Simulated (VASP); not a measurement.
OSZICAR of a VASP run on NbP (space group I4_1md):

**OSZICAR**
```
       N       E                     dE             d eps       ncg     rms          rms(c)
DAV:   1     0.109753228338E+03    0.10975E+03   -0.10554E+04  3220   0.659E+02
DAV:   2    -0.317712724228E+02   -0.14152E+03   -0.13937E+03  3404   0.227E+02
DAV:   3    -0.408330962216E+02   -0.90618E+01   -0.90253E+01  3638   0.461E+01
DAV:   4    -0.410378226315E+02   -0.20473E+00   -0.20460E+00  3374   0.723E+00
DAV:   5    -0.410429808101E+02   -0.51582E-02   -0.51572E-02  3692   0.104E+00    0.984E+01
DAV:   6    -0.317340293664E+02    0.93090E+01   -0.24404E+01  3268   0.293E+01    0.897E+01
DAV:   7    -0.313903026718E+02    0.34373E+00   -0.13295E+01  4076   0.223E+01    0.201E+01
DAV:   8    -0.309233647927E+02    0.46694E+00   -0.44397E+00  3150   0.106E+01    0.304E+00
DAV:   9    -0.308937721774E+02    0.29593E-01   -0.28765E-01  3392   0.280E+00    0.417E-01
DAV:  10    -0.308948834420E+02   -0.11113E-02   -0.16087E-02  3500   0.533E-01    0.607E-01
DAV:  11    -0.308945325017E+02    0.35094E-03   -0.53258E-03  3462   0.403E-01    0.124E-01
DAV:  12    -0.308944583279E+02    0.74174E-04   -0.61020E-04  3484   0.140E-01    0.122E-02
DAV:  13    -0.308944550423E+02    0.32857E-05   -0.20963E-05  2900   0.223E-02    0.480E-03
DAV:  14    -0.308944555907E+02   -0.54844E-06   -0.66536E-06  3000   0.109E-02
   1 F= -.30894456E+02 E0= -.30894118E+02  d E =-.101296E-02
```

Problem. Which electronic solver shows in the log?

Solution. It is blocked Davidson (ALGO = Normal, or the opening steps of other solvers). The INCAR had ALGO = Normal.

Problem. The run used ENCUT = 150 eV and a niobium potential with semicore states (Nb_sv). Can the final energy be trusted as converged?

Solution. Only in the electronic loop: self-consistency was reached, but the cutoff of 150 eV (the base run has 300 eV) is far too low for niobium's semicore states, so the energy is not converged in the basis and should not be used. The loop stopped with EDIFF = 1E-6, NELM = 100 (LDA (Ceperley-Alder, Perdew-Zunger), plane waves, VASP's LDA PAW potentials (set 64)).

The structure comes from a computed database's NbP entry; how it stands against other phases isn't given here. The cell was not relaxed at this level. The k-mesh is coarse (spacing up to 0.33 per Å, 2π included), so the numbers may not be converged in it. The run is one of a series of settings (ENCUT = 150, ISMEAR = 1, SIGMA = 0.2, KPOINTS 8×8×8 Γ-centred mesh against the base run), some of them coarse on purpose.
